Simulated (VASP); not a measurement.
Set up this calculation in VASP 6.6.1, as the native input.

* Task: single point
* Functional: PBE
* Potentials or basis: VASP PAW PBE potentials, release 64 (Al, Zn, F)
* Cutoff: 520 eV
* k mesh: 5 × 7 × 4
* Occupations: fermi-dirac, width 0.0258 eV
* Spin: no spin polarisation
* Dipole correction: no
* Further INCAR settings: ALGO = Normal; EDIFF = 1e-07; NBANDS = 30

The structure of AlZnF4 lies in POSCAR:

```
AlZnF4
1.0
    4.0561610000      0.0000000000      0.0000000000
    0.0000000000      2.6484470000      0.0000000000
    0.1934970000      0.0000000000      4.2610300000
Al Zn F
1 1 4
Direct
    0.0000000000      0.0000000000      0.0000000000
    0.5000000000      0.5000000000      0.5000000000
    0.6900000000      0.0000000000      0.3300000000
    0.3100000000      0.0000000000      0.6700000000
    0.7740000000      0.5000000000      0.8140000000
    0.2260000000      0.5000000000      0.1860000000
```

The cell was built by a generator and needn't be a form met in nature.

One way to write it, as run:

INCAR

```
ALGO = Normal ; EDIFF = 1E-7
ENCUT = 520 ; GGA = PE
ISIF = 2 ; ISMEAR = -1
LASPH = T ; LCHARG = T
LELF = T ; LREAL = F
LVHAR = T ; LWAVE = F
NBANDS = 30 ; NELM = 80
PREC = Accurate ; SIGMA = 0.0258
```

KPOINTS

```
k-points
0
Gamma
  5 7 4
```

Potentials or basis: VASP PAW PBE potentials, release 64 (Al, Zn, F).

The run is started by

```sh
$ cat potpaw_PBE.64/Al/POTCAR potpaw_PBE.64/Zn/POTCAR potpaw_PBE.64/F/POTCAR > POTCAR
$ mpirun -np 1 vasp_std > vasp.out
```

Results of the run:

```
Pressure               : 153.3 GPa
Largest force          : 9.929 eV/Å
Band gap on the k mesh : none (metal or under the smearing width)
```

Caveat: the k mesh is coarse (spacing up to 0.37 Å⁻¹), so the values aren't converged; the pressure on the cell as given is tens of GPa; an odd number of electrons without spin polarisation forces a metal; a magnetic or distorted state may lie lower.

Wall time 24 s on 1 thread of Intel(R) Xeon(R) 6975P-C (Granite Rapids) (shared host), peak memory 0.18 GiB.
